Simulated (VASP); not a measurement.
# YbAg (Pm-3m) in VASP: relaxation of cell and atoms with PBEsol

Aim: the relaxation of cell and atoms of YbAg with PBEsol.

All numbers are computed with VASP 6.6.1; they aren't measurements. Logs are shortened: lines on timing, memory, paths and dates and some standing lists are left out, and cuts for length are marked.

**1. The cell of the first run**

Symmetry: Pm-3m, No. 221, cubic system. Conventional cell: a = 3.583 Å, b = 3.583 Å, c = 3.583 Å, α = 90.00°, β = 90.00°, γ = 90.00°. Yb (site symmetry m-3m) has 8 Ag at 3.10 Å and 6 Yb at 3.58 Å within 4.1 Å. Within 4.1 Å of Ag (site symmetry m-3m) lie 8 Yb at 3.10 Å and 6 Ag at 3.58 Å.

**2. Relaxation of cell and atoms, PBEsol**

File INCAR:

```
ALGO     = Normal         # electronic algorithm
EDIFF    = 1E-7           # SCF threshold, eV
EDIFFG   = -0.005         # ionic threshold
ENCUT    = 600            # plane-wave cutoff, eV
GGA      = PS             # functional
GGA_COMPAT= F            
IBRION   = 2              # ionic algorithm
ISIF     = 3              # what is computed and relaxed
ISMEAR   = 0              # smearing method
LASPH    = T              # aspherical terms in the spheres
LCHARG   = F              # write CHGCAR
LMAXMIX  = 6              # l up to which the mixer works
LREAL    = F              # projectors in reciprocal space
LWAVE    = F              # write WAVECAR
NELM     = 200            # most SCF steps
NELMIN   = 4            
NSW      = 100            # ionic steps
PREC     = Accurate       # precision mode
SIGMA    = 0.05           # smearing width, eV
```

File KPOINTS:

```
k-points
0
Gamma
  8 8 8
```

File POSCAR:

```
YbAg
1.0
    3.5826532144      0.0000000000      0.0000000000
    0.0000000000      3.5826532144      0.0000000000
    0.0000000000      0.0000000000      3.5826532144
Yb Ag
1 1
Direct
    0.0000000000      0.0000000000      0.0000000000
    0.5000000000      0.5000000000      0.5000000000
```

Potentials or basis: VASP PAW PBE potentials, release 64 (Yb, Ag).

The run is started by

```console
cat potpaw_PBE.64/Yb/POTCAR potpaw_PBE.64/Ag/POTCAR > POTCAR
mpirun -np 1 vasp_std > vasp.out
```

OUTCAR:

```text
EDIFF = 1E-7
   EDIFFG = -0.005
   ENCUT = 600
   GGA = PS
   IBRION = 2
   ISIF = 3
   ISMEAR = 0
   LASPH = T
   LREAL = F
   NELM = 200
   NELMIN = 4
   NSW = 100
   PREC = Accurate

 ion  position               nearest neighbor table
   1  0.000  0.000  0.000-   2 3.10   2 3.10   2 3.10   2 3.10   2 3.10   2 3.10   2 3.10   2 3.10

   2  0.500  0.500  0.500-   1 3.10   1 3.10   1 3.10   1 3.10   1 3.10   1 3.10   1 3.10   1 3.10

  LATTYP: Found a simple cubic cell.
 ALAT       =     3.5826532144

  Lattice vectors:

 A1 = (   3.5826532144,   0.0000000000,   0.0000000000)
 A2 = (   0.0000000000,   3.5826532144,   0.0000000000)
 A3 = (   0.0000000000,   0.0000000000,   3.5826532144)

Analysis of symmetry for initial positions (statically):
=====================================================================
 Subroutine PRICEL returns:
 Original cell was already a primitive cell.

 Routine SETGRP: Setting up the symmetry group for a
 simple cubic supercell.

 Subroutine GETGRP returns: Found 48 space group operations
 (whereof 48 operations were pure point group operations)
 out of a pool of 48 trial point group operations.

The static configuration has the point symmetry O_h .

Analysis of symmetry for dynamics (positions and initial velocities):
=====================================================================
 Subroutine PRICEL returns:
 Original cell was already a primitive cell.

 Routine SETGRP: Setting up the symmetry group for a
 simple cubic supercell.

 Subroutine GETGRP returns: Found 48 space group operations
 (whereof 48 operations were pure point group operations)
 out of a pool of 48 trial point group operations.

The dynamic configuration has the point symmetry O_h .

 Subroutine INISYM returns: Found 48 space group operations
 (whereof 48 operations are pure point group operations),
 and found     1 'primitive' translations

----------------------------------------------------------------------------------------

                                     Primitive cell

  volume of cell :      45.9848

  direct lattice vectors                    reciprocal lattice vectors
     3.582653214  0.000000000  0.000000000     0.279122745  0.000000000  0.000000000
     0.000000000  3.582653214  0.000000000     0.000000000  0.279122745  0.000000000
     0.000000000  0.000000000  3.582653214     0.000000000  0.000000000  0.279122745

  length of vectors
     3.582653214  3.582653214  3.582653214     0.279122745  0.279122745  0.279122745
[... 91 lines left out ...]
   PSTRESS=    0.0 pullay stress
   NELECT =      35.0000    total number of electrons
   NUPDOWN=      -1.0000    fix difference up-down
   EMIN   =  10.00;   EMAX   =-10.00  energy-range for DOS
   EFERMI =   0.00;   METHOD = LEGACY
   ISMEAR =     0;   SIGMA  =   0.05  broadening in eV -4-tet -1-fermi 0-gaus
   EFERMI_NEDOS =   21; number of points for ismear=-14 and -15
   IALGO  =     38    algorithm
   IMIX   =      4    mixing-type and parameters
     AMIX     =   0.40;   BMIX     =  1.00
     AMIX_MAG =   1.60;   BMIX_MAG =  1.00
  volume/ion in A,a.u.               =      22.99       155.16
  Fermi-wavevector in a.u.,A,eV,Ry     =   1.494718  2.824608 30.397910  2.234183
  Thomas-Fermi vector in A             =   2.606955
   LORBIT       =      0    0 simple, 1 ext, 2 COOP (PROOUT), +10 PAW based schemes
   GGA     = PS    functional components
   LHFCALC =     F    Hartree Fock is set to
   AEXX    =    0.0000 exact exchange contribution
   IVDW    =     0    specifies the selected vdW correction
   LEPSILON=     F    determine dielectric tensor
   LRPA    =     F    only Hartree local field effects (RPA)
 conjugate gradient relaxation of ions
 non-spin polarized calculation
 Gauss-broadening in eV      SIGMA  =   0.05
  energy-cutoff  :      600.00
  volume of cell :       45.98
 maximum number of plane-waves:      1568
 NGX is ok and might be reduce to    30
   NGX = 15   NGY = 15   NGZ = 15

--------------------------------------- Ionic step        1  -------------------------------------------

 number of electron      35.0000003 magnetization

 Free energy of the ion-electron system (eV)
  ---------------------------------------------------
  ext. energy  EPLUGINS =         0.00000000
  ---------------------------------------------------
  free energy    TOTEN  =        -7.86222824 eV

  energy without entropy =       -7.85639136  energy(sigma->0) =       -7.85930980

------------------------ aborting loop because EDIFF is reached ----------------------------------------

  FORCE on cell =-STRESS in cart. coord.  units (eV):
  Direction    XX          YY          ZZ          XY          YZ          ZX
  --------------------------------------------------------------------------------------
  -------------------------------------------------------------------------------------
  Total       -0.0222232     -0.0222232     -0.0222232     -0.0000000     -0.0000000      0.0000000
  in kB       -0.7742870     -0.7742870     -0.7742870     -0.0000000     -0.0000000      0.0000000
  external PRESSURE =      -0.7742870 kB  Pullay stress =       0.0000000 kB
[... 131 lines left out ...]
--------------------------------------- Ionic step        5  -------------------------------------------

 number of electron      35.0000002 magnetization

 Free energy of the ion-electron system (eV)
  ---------------------------------------------------
  ext. energy  EPLUGINS =         0.00000000
  ---------------------------------------------------
  free energy    TOTEN  =        -7.86229380 eV

  energy without entropy =       -7.85646727  energy(sigma->0) =       -7.85938053

 E-fermi :   4.4629     XC(G=0): -11.2961

 val. band max:        4.4565915698   @ k =   0.5000   0.3750   0.3750
 cond. band min:       4.4648673454   @ k =   0.5000   0.3750   0.1250
 fundamental gap:      0.0082757756
 Fermi energy:         4.4629237767

 k-point     1 :       0.0000    0.0000    0.0000
  band No.  band energies     occupation
      1     -47.0146      2.00000
      2     -19.2304      2.00000
      3     -19.2304      2.00000
      4     -19.2304      2.00000
      5      -2.1060      2.00000
      6      -0.9526      2.00000
[... 565 lines left out ...]
     20       7.0071      0.00000
     21       9.3005      0.00000

 [... further k-points ...]

------------------------ aborting loop because EDIFF is reached ----------------------------------------

  FORCE on cell =-STRESS in cart. coord.  units (eV):
  Direction    XX          YY          ZZ          XY          YZ          ZX
  --------------------------------------------------------------------------------------
  -------------------------------------------------------------------------------------
  Total        0.0073338      0.0073338      0.0073338      0.0000000     -0.0000000     -0.0000000
  in kB        0.2566680      0.2566680      0.2566680      0.0000000     -0.0000000     -0.0000000
  external PRESSURE =       0.2566680 kB  Pullay stress =       0.0000000 kB
[... 17 lines left out ...]
  FREE ENERGIE OF THE ION-ELECTRON SYSTEM (eV)
  ---------------------------------------------------
  free  energy   TOTEN  =        -7.8622937989 eV

  energy  without entropy=       -7.8564672685  energy(sigma->0) =       -7.85938053

 reached required accuracy - stopping structural energy minimisation
```

OSZICAR:

```text
N       E                     dE             d eps       ncg     rms          rms(c)
DAV:   1     0.225491995152E+03    0.22549E+03   -0.14891E+04  2060   0.124E+04
DAV:   2     0.219377952769E+02   -0.20355E+03   -0.19587E+03  1913   0.853E+02
DAV:   3    -0.500241981476E+01   -0.26940E+02   -0.26193E+02  2144   0.183E+02
DAV:   4    -0.834466853654E+01   -0.33422E+01   -0.33248E+01  2832   0.477E+01
[... 102 lines left out ...]
DAV:  14    -0.786229577676E+01    0.46282E-06   -0.89690E-08  1008   0.111E-02    0.508E-02
DAV:  15    -0.786229404000E+01    0.17368E-05   -0.16020E-06  1847   0.596E-02    0.194E-02
DAV:  16    -0.786229393703E+01    0.10297E-06   -0.86252E-08   773   0.973E-03    0.162E-02
DAV:  17    -0.786229382953E+01    0.10750E-06   -0.11701E-07   940   0.146E-02    0.359E-03
DAV:  18    -0.786229379891E+01    0.30617E-07   -0.10748E-07   895   0.126E-02
   5 F= -.78622938E+01 E0= -.78593805E+01  d E =-.655597E-04
```

CONTCAR:

```text
YbAg
   1.00000000000000
     3.5773012107391002   -0.0000000000000000    0.0000000000000000
    -0.0000000000000000    3.5773012107391002    0.0000000000000000
    -0.0000000000000000   -0.0000000000000000    3.5773012107391002
  Yb              Ag
     1     1
Direct
     0.0000000000000000    0.0000000000000000    0.0000000000000000
     0.5000000000000000    0.5000000000000000    0.5000000000000000

  0.00000000E+00  0.00000000E+00  0.00000000E+00
  0.00000000E+00  0.00000000E+00  0.00000000E+00
```

Wall time 7.1 min (1 thread of Intel Xeon 8481C, shared host); peak memory 0.21 GiB.

What came out:

| Property | Result |
| --- | --- |
| Free energy | -7.8623 eV |
| Relaxed volume | 22.89 Å³/atom |
| Relaxed cell | a = 3.577 Å, b = 3.577 Å, c = 3.577 Å, α = 90.00°, β = 90.00°, γ = 90.00° |
| Space group after relaxing (to 0.1 Å) | Pm-3m (No. 221) |
| Energy gained by relaxing | 0.0 meV/atom |
| Ionic steps | 5 |
| Pressure after relaxing | 0.0 GPa |
| Band gap on the k mesh | zero (an odd number of electrons rules out a gap without spin polarisation) |

Final structure:
```
Yb Ag
1.0
     3.57730    0.00000    0.00000
     0.00000    3.57730    0.00000
     0.00000    0.00000    3.57730
Yb Ag
1 1
Cartesian
  0.0000 0.0000 0.0000
  1.7887 1.7887 1.7887
```

Levels at points of the mesh, in eV from the Fermi level:
```csv
k point,band 15,band 16,band 17,band 18,band 19,band 20
"(0.00, 0.00, 0.00)",-0.29,-0.29,-0.26,1.82,1.82,6.38
"(0.50, 0.00, 0.00)",-0.26,-0.22,-0.21,-0.21,1.50,2.89
"(0.50, 0.50, 0.00)",-0.30,-0.23,-0.21,0.81,0.81,1.74
"(0.50, 0.50, 0.50)",-0.29,-0.29,-0.24,-0.24,-0.24,2.82
```

Caveat: the PAW data sets were made with another functional, which shifts forces and pressure a little; spin-orbit coupling is left out, which moves the levels of the heavy elements. Spin polarisation is off, so any magnetic state and its effect on volume and gap are missing.
